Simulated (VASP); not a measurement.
# CdRe (P4/mmm) in VASP: notebook

CdRe is run at these levels: PBEsol; tasks: single point, relaxation of volume and atoms at fixed shape.

Program: VASP 6.6.1. These are calculated values, not measurements. Logs are shortened: lines on timing, memory, paths and dates and some standing lists are left out, and cuts for length are marked.

## 1. The cell of the first run

It takes space group P4/mmm (No. 123, tetragonal). The conventional cell has a = 2.854 Å, b = 2.854 Å, c = 4.036 Å, α = 90.00°, β = 90.00°, γ = 90.00°. Within 3.8 Å of Cd (site symmetry 4/mmm) lie 4 Cd at 2.85 Å and 8 Re at 2.85 Å. Re (site symmetry 4/mmm) has 8 Cd at 2.85 Å and 4 Re at 2.85 Å within 3.8 Å.

## 2. Single point, PBEsol

INCAR

```
PREC = Accurate
ENCUT = 520
EDIFF = 1E-7
ISMEAR = 0
SIGMA = 0.05
LREAL = False
LASPH = True
NELM = 100
ALGO = Normal
ISIF = 2
LWAVE = False
LCHARG = False
GGA = PS
NBANDS = 27
```

KPOINTS

```
Automatic mesh
0
Gamma
  6 6 6
```

POSCAR

```
CdRe
1.0
    4.0361856075      0.0000000000      0.0000000000
    0.0000000000      4.0361856075      0.0000000000
    0.0000000000      0.0000000000      4.0361856075
Cd Re
2 2
Direct
    0.0000000000      0.0000000000      0.0000000000
    0.0000000000      0.5000000000      0.5000000000
    0.5000000000      0.0000000000      0.5000000000
    0.5000000000      0.5000000000      0.0000000000
```

Potentials or basis: VASP PAW PBE potentials, release 64 (Cd, Re).

Started as:

```
$ cat potpaw_PBE.64/Cd/POTCAR potpaw_PBE.64/Re/POTCAR > POTCAR
$ mpirun -np 1 vasp_std > vasp.out
```

OUTCAR:

```text
PREC = Accurate
   ENCUT = 520
   EDIFF = 1E-7
   ISMEAR = 0
   LREAL = False
   LASPH = True
   NELM = 100
   ISIF = 2
   GGA = PS

 ion  position               nearest neighbor table
   1  0.000  0.000  0.000-   2 2.85   3 2.85   4 2.85   2 2.85   3 2.85   2 2.85   4 2.85   2 2.85
                             3 2.85   4 2.85   3 2.85   4 2.85
   2  0.000  0.500  0.500-   1 2.85   3 2.85   4 2.85   1 2.85   4 2.85   1 2.85   3 2.85   1 2.85
                             3 2.85   4 2.85   4 2.85   3 2.85
   3  0.500  0.000  0.500-   1 2.85   2 2.85   4 2.85   1 2.85   4 2.85   2 2.85   4 2.85   4 2.85
                             1 2.85   2 2.85   1 2.85   2 2.85
   4  0.500  0.500  0.000-   1 2.85   2 2.85   3 2.85   2 2.85   3 2.85   1 2.85   3 2.85   3 2.85
                             1 2.85   2 2.85   2 2.85   1 2.85

  LATTYP: Found a simple cubic cell.
 ALAT       =     4.0361856075

  Lattice vectors:

 A1 = (   4.0361856075,   0.0000000000,   0.0000000000)
 A2 = (   0.0000000000,   4.0361856075,   0.0000000000)
 A3 = (   0.0000000000,   0.0000000000,   4.0361856075)

Analysis of symmetry for initial positions (statically):
=====================================================================
 Subroutine PRICEL returns following result:

  LATTYP: Found a simple tetragonal cell.
 ALAT       =     2.8540142132
 C/A-ratio  =     1.4142135624

  Lattice vectors:

 A1 = (   0.0000000000,   2.0180928038,  -2.0180928037)
 A2 = (   0.0000000000,   2.0180928038,   2.0180928038)
 A3 = (   4.0361856075,   0.0000000000,   0.0000000000)

   2 primitive cells build up your supercell.

 Routine SETGRP: Setting up the symmetry group for a
 simple cubic supercell.

 Subroutine GETGRP returns: Found 16 space group operations
 (whereof 16 operations were pure point group operations)
 out of a pool of 48 trial point group operations.

The static configuration has the point symmetry D_4h.

Analysis of symmetry for dynamics (positions and initial velocities):
=====================================================================
 Subroutine PRICEL returns following result:

  LATTYP: Found a simple tetragonal cell.
 ALAT       =     2.8540142132
 C/A-ratio  =     1.4142135624

  Lattice vectors:

 A1 = (   0.0000000000,   2.0180928038,  -2.0180928037)
 A2 = (   0.0000000000,   2.0180928038,   2.0180928038)
 A3 = (   4.0361856075,   0.0000000000,   0.0000000000)

   2 primitive cells build up your supercell.

 Routine SETGRP: Setting up the symmetry group for a
 simple cubic supercell.

 Subroutine GETGRP returns: Found 16 space group operations
 (whereof 16 operations were pure point group operations)
 out of a pool of 48 trial point group operations.

The dynamic configuration has the point symmetry D_4h.

 Subroutine INISYM returns: Found 16 space group operations
 (whereof 16 operations are pure point group operations),
 and found     2 'primitive' translations

----------------------------------------------------------------------------------------

                                     Primitive cell

  volume of cell :      32.8763

  direct lattice vectors                    reciprocal lattice vectors
     0.000000000  2.018092804 -2.018092804     0.000000000  0.247758675 -0.247758675
     0.000000000  2.018092804  2.018092804     0.000000000  0.247758675  0.247758675
     4.036185608  0.000000000  0.000000000     0.247758675  0.000000000  0.000000000

  length of vectors
     2.854014213  2.854014213  4.036185608     0.350383679  0.350383679  0.247758675

  position of ions in fractional coordinates (direct lattice)
     0.000000000  0.000000000  0.000000000
     0.500000000  0.500000000  0.500000000

  ion indices of the primitive-cell ions
   primitive index   ion index
                 1           1
                 2           3

----------------------------------------------------------------------------------------

 KPOINTS: Automatic mesh

Automatic generation of k-mesh.
 Grid dimensions read from file:
 generate k-points for:    6    6    6

 Generating k-lattice:

  Cartesian coordinates                     Fractional coordinates (reciprocal lattice)
     0.041293113  0.000000000  0.000000000     0.166666667  0.000000000  0.000000000
     0.000000000  0.041293113  0.000000000     0.000000000  0.166666667  0.000000000
     0.000000000  0.000000000  0.041293113     0.000000000  0.000000000  0.166666667

  Length of vectors
     0.041293113  0.041293113  0.041293113

  Shift w.r.t. Gamma in fractional coordinates (k-lattice)
     0.000000000  0.000000000  0.000000000

 Subroutine IBZKPT returns following result:
 ===========================================

 Found     40 irreducible k-points:

 Following reciprocal coordinates:
            Coordinates               Weight
  0.000000  0.000000  0.000000      1.000000
  0.166667  0.000000  0.000000      2.000000
  0.000000  0.166667  0.000000      4.000000
  0.333333  0.000000  0.000000      2.000000
  0.000000  0.333333  0.000000      4.000000
  0.500000  0.000000  0.000000      1.000000
[... 16 lines left out ...]
  0.166667  0.166667  0.166667      8.000000
  0.333333  0.166667  0.166667      8.000000
 [... further k-points ...]
   k-points           NKPTS =     40   k-points in BZ     NKDIM =     40   number of bands    NBANDS=     27
   number of dos      NEDOS =    301   number of ions     NIONS =      4
   total plane-waves  NPLWV =  27000
   dimension x,y,z NGX =    30 NGY =   30 NGZ =   30
   dimension x,y,z NGXF=    60 NGYF=   60 NGZF=   60
   ions per type =               2   2
   NGX,Y,Z   is equivalent  to a cutoff of  12.36, 12.36, 12.36 a.u.
   NGXF,Y,Z  is equivalent  to a cutoff of  24.71, 24.71, 24.71 a.u.
 SYSTEM =  unknown system
   PREC   = accura    normal or accurate (medium, high low for compatibility)
   ISTART =      0    job   : 0-new  1-cont  2-samecut
   ICHARG =      2    charge: 1-file 2-atom 10-const
   ISPIN  =      1    spin polarized calculation?
   LNONCOLLINEAR =      F non collinear calculations
   LSORBIT =      F    spin-orbit coupling
   LASPH  =      T    aspherical Exc in radial PAW
   ENCUT  =  520.0 eV  38.22 Ry    6.18 a.u.   7.50  7.50  7.50*2*pi/ulx,y,z
   NELM   =    100;   NELMIN=  2; NELMDL= -5     # of ELM steps
   EDIFF  = 0.1E-06   stopping-criterion for ELM
   LREAL  =      F    real-space projection
   EDIFFG = 0.1E-05   stopping-criterion for IOM
   NSW    =      0    number of steps for IOM
   IBRION =     -1    ionic relax: 0-MD 1-quasi-New 2-CG
   NFREE  =      0    steps in history (QN), initial steepest desc. (CG)
   ISIF   =      2    stress and relaxation
   ISYM   =      2    0-nonsym 1-usesym 2-fastsym
   POTIM  = 0.5000    time-step for ionic-motion
   TEBEG  =    0.0;   TEEND  =   0.0 temperature during run
   PSTRESS=    0.0 pullay stress
   NELECT =      38.0000    total number of electrons
   NUPDOWN=      -1.0000    fix difference up-down
   EMIN   =  10.00;   EMAX   =-10.00  energy-range for DOS
   EFERMI =   0.00;   METHOD = LEGACY
   ISMEAR =     0;   SIGMA  =   0.05  broadening in eV -4-tet -1-fermi 0-gaus
   EFERMI_NEDOS =   21; number of points for ismear=-14 and -15
   IALGO  =     38    algorithm
   IMIX   =      4    mixing-type and parameters
     AMIX     =   0.40;   BMIX     =  1.00
     AMIX_MAG =   1.60;   BMIX_MAG =  1.00
  volume/ion in A,a.u.               =      16.44       110.93
  Fermi-wavevector in a.u.,A,eV,Ry     =   1.363635  2.576897 25.300050  1.859501
  Thomas-Fermi vector in A             =   2.490021
   LORBIT       =      0    0 simple, 1 ext, 2 COOP (PROOUT), +10 PAW based schemes
   GGA     = PS    functional components
   LHFCALC =     F    Hartree Fock is set to
   AEXX    =    0.0000 exact exchange contribution
   IVDW    =     0    specifies the selected vdW correction
   LEPSILON=     F    determine dielectric tensor
   LRPA    =     F    only Hartree local field effects (RPA)
 non-spin polarized calculation
 Gauss-broadening in eV      SIGMA  =   0.05
  energy-cutoff  :      520.00
  volume of cell :       65.75
 maximum number of plane-waves:      1800
   NGX = 15   NGY = 15   NGZ = 15

 number of electron      37.9999980 magnetization

 Free energy of the ion-electron system (eV)
  ---------------------------------------------------
  ext. energy  EPLUGINS =         0.00000000
  ---------------------------------------------------
  free energy    TOTEN  =       -25.21143662 eV

  energy without entropy =      -25.20231733  energy(sigma->0) =      -25.20687697

 E-fermi :   5.6166     XC(G=0): -12.9834

 val. band max:        5.6136416555   @ k =   0.5000   0.5000   0.1667
 cond. band min:       5.6328668119   @ k =   0.5000   0.0000   0.0000
 fundamental gap:      0.0192251564
 Fermi energy:         5.6165619406

 k-point     1 :       0.0000    0.0000    0.0000
  band No.  band energies     occupation
      1      -4.5235      2.00000
      2      -4.5043      2.00000
      3      -4.4067      2.00000
      4      -4.1342      2.00000
      5      -4.0231      2.00000
      6      -4.0231      2.00000
[... 19 lines left out ...]
     26      13.4584      0.00000
     27      13.6192      0.00000

 k-point     2 :       0.1667    0.0000    0.0000
  band No.  band energies     occupation
      1      -4.4243      2.00000
      2      -4.3834      2.00000
      3      -4.2725      2.00000
      4      -3.9709      2.00000
      5      -3.9457      2.00000
      6      -3.9457      2.00000
[... 19 lines left out ...]
     26      13.4824      0.00000
     27      15.0475      0.00000

 k-point     3 :       0.0000    0.1667    0.0000
  band No.  band energies     occupation
      1      -4.3726      2.00000
      2      -4.2874      2.00000
      3      -4.2055      2.00000
      4      -4.0163      2.00000
      5      -3.9561      2.00000
      6      -3.9254      2.00000
[... 594 lines left out ...]
      1      -4.2528      2.00000
      2      -4.1989      2.00000
      3      -3.8913      2.00000
      4      -3.8269      2.00000
      5      -3.7250      2.00000
      6      -3.6729      2.00000
[... 19 lines left out ...]
     26      12.5318      0.00000
     27      13.4900      0.00000

 k-point    24 :       0.3333    0.1667    0.1667
  band No.  band energies     occupation
      1      -4.2105      2.00000
      2      -4.0709      2.00000
      3      -3.8183      2.00000
      4      -3.7044      2.00000
      5      -3.5931      2.00000
      6      -3.5039      2.00000
[... 19 lines left out ...]
     26      11.9478      0.00000
     27      14.3119      0.00000

 [... further k-points ...]

------------------------ aborting loop because EDIFF is reached ----------------------------------------

  FORCE on cell =-STRESS in cart. coord.  units (eV):
  Direction    XX          YY          ZZ          XY          YZ          ZX
  --------------------------------------------------------------------------------------
  -------------------------------------------------------------------------------------
  Total        5.7021005     -2.2421210     -2.2421210     -0.0000000     -0.0000000      0.0000000
  in kB      138.9415251    -54.6331492    -54.6331492     -0.0000000     -0.0000000      0.0000000
  external PRESSURE =       9.8917422 kB  Pullay stress =       0.0000000 kB

 VOLUME and BASIS-vectors are now :
 -----------------------------------------------------------------------------
  energy-cutoff  :      520.00
  volume of cell :       65.75
      direct lattice vectors                 reciprocal lattice vectors
     4.036185608  0.000000000  0.000000000     0.247758675  0.000000000  0.000000000
     0.000000000  4.036185608  0.000000000     0.000000000  0.247758675  0.000000000
     0.000000000  0.000000000  4.036185608     0.000000000  0.000000000  0.247758675

 POSITION                                       TOTAL-FORCE (eV/Angst)
 -----------------------------------------------------------------------------------
      0.00000      0.00000      0.00000        -0.000000      0.000000     -0.000000
      0.00000      2.01809      2.01809        -0.000000      0.000000      0.000000
      2.01809      0.00000      2.01809         0.000000     -0.000000      0.000000
      2.01809      2.01809      0.00000         0.000000      0.000000     -0.000000
 -----------------------------------------------------------------------------------
    total drift:                               -0.000000      0.000000     -0.000000

  FREE ENERGIE OF THE ION-ELECTRON SYSTEM (eV)
  ---------------------------------------------------
  free  energy   TOTEN  =       -25.2114366151 eV

  energy  without entropy=      -25.2023173343  energy(sigma->0) =      -25.20687697
```

Run time: 42 s. Hardware: 1 thread of AMD EPYC 9R45 (Zen 5), shared host; peak memory 0.18 GiB.

Results:

```yaml
Free_energy: -25.2114 eV
Pressure: 1.0 GPa
Band_gap_on_the_k_mesh: zero (bands 19 and 20 overlap by 1.39 eV)
```

Caveat: the PAW data sets were made with another functional, which shifts forces and pressure a little; spin-orbit coupling is left out, which moves the levels of the heavy elements.

## 3. Relaxation of volume and atoms at fixed shape, PBEsol

This run uses another cell than the first one, of 17.93 Å³/atom.

INCAR

```
  PREC = Accurate
  ENCUT = 600
  EDIFF = 1E-6
  ISMEAR = 0
  SIGMA = 0.05
  LREAL = F
  LASPH = T
  NELM = 80
  ALGO = Normal
  ISIF = 8
  LWAVE = F
  LCHARG = F
  GGA = PS
  IBRION = 2
  NSW = 80
  EDIFFG = -0.02
```

KPOINTS

```
regular mesh
0
Gamma
  6 6 6
```

POSCAR

```
CdRe
1.0
    4.1550000000      0.0000000000      0.0000000000
    0.0000000000      4.1550000000      0.0000000000
    0.0000000000      0.0000000000      4.1550000000
Cd Re
2 2
Direct
    0.0000000000      0.0000000000      0.0000000000
    0.0000000000      0.5000000000      0.5000000000
    0.5000000000      0.0000000000      0.5000000000
    0.5000000000      0.5000000000      0.0000000000
```

Potentials or basis: VASP PAW PBE potentials, release 64 (Cd, Re).

Started as:

```
$ cat potpaw_PBE.64/Cd/POTCAR potpaw_PBE.64/Re/POTCAR > POTCAR
$ mpirun -np 1 vasp_std > vasp.out
```

Wall time 2.7 min (1 thread of AMD EPYC 9R45 (Zen 5), shared host); peak memory 0.24 GiB.

It converged, with:

| Quantity | Value |
| --- | --- |
| Free energy | -25.2167 eV |
| Relaxed volume | 16.53 Å³/atom |
| Relaxed cell | a = 4.044 Å, b = 4.044 Å, c = 4.044 Å, α = 90.00°, β = 90.00°, γ = 90.00° |
| Space group after relaxing (to 0.1 Å) | P4/mmm (No. 123) |
| Energy gained by relaxing | 65.4 meV/atom |
| Ionic steps | 4 |
| Pressure after relaxing | -0.2 GPa |
| Band gap on the k mesh | zero (bands 19 and 20 overlap by 1.38 eV) |

Stress tensor (GPa, compression positive):
```
12.69  0.00  0.00
 0.00 -6.61  0.00
 0.00  0.00 -6.61
```

The path:
```
step  energy change (eV)  largest force (eV/Å)  pressure (GPa)  volume (Å³)
   1              0.0000                0.0000          -13.62        71.73
   2              0.7788                0.0000           42.76        57.04
   3             -0.2611                0.0000           -0.70        66.30
   4             -0.2616                0.0000           -0.17        66.12
```

Final structure:
```yaml
crystal:
  lattice:
    - [4.04364, 0.00000, 0.00000]
    - [0.00000, 4.04364, 0.00000]
    - [0.00000, 0.00000, 4.04364]
  atoms:
    - { symbol: Cd, position: [0.00000, 0.00000, 0.00000] }
    - { symbol: Cd, position: [0.00000, 0.50000, 0.50000] }
    - { symbol: Re, position: [0.50000, 0.00000, 0.50000] }
    - { symbol: Re, position: [0.50000, 0.50000, 0.00000] }
```

Levels at points of the mesh, in eV from the Fermi level:
```csv
k point,band 16,band 17,band 18,band 19,band 20,band 21,band 22,band 23
"(0.00, 0.00, 0.00)",-0.94,-0.28,0.31,0.31,0.43,0.91,0.91,1.95
"(0.50, 0.00, 0.00)",-3.73,-1.38,0.02,0.02,0.17,1.89,3.70,3.85
"(0.00, 0.50, 0.00)",-1.90,-1.69,-1.69,-0.62,-0.62,-0.21,-0.21,5.69
"(0.50, 0.50, 0.00)",-1.73,-1.35,-1.35,-0.42,-0.42,0.20,0.20,1.49
"(0.00, 0.50, 0.50)",-3.19,-2.94,-2.94,-0.50,-0.50,0.82,0.82,4.32
"(0.50, 0.50, 0.50)",-2.12,-1.17,-1.17,-0.03,-0.03,0.40,0.40,1.03
```

Caveat: the PAW data sets were made with another functional, which shifts forces and pressure a little; spin-orbit coupling is left out, which moves the levels of the heavy elements.
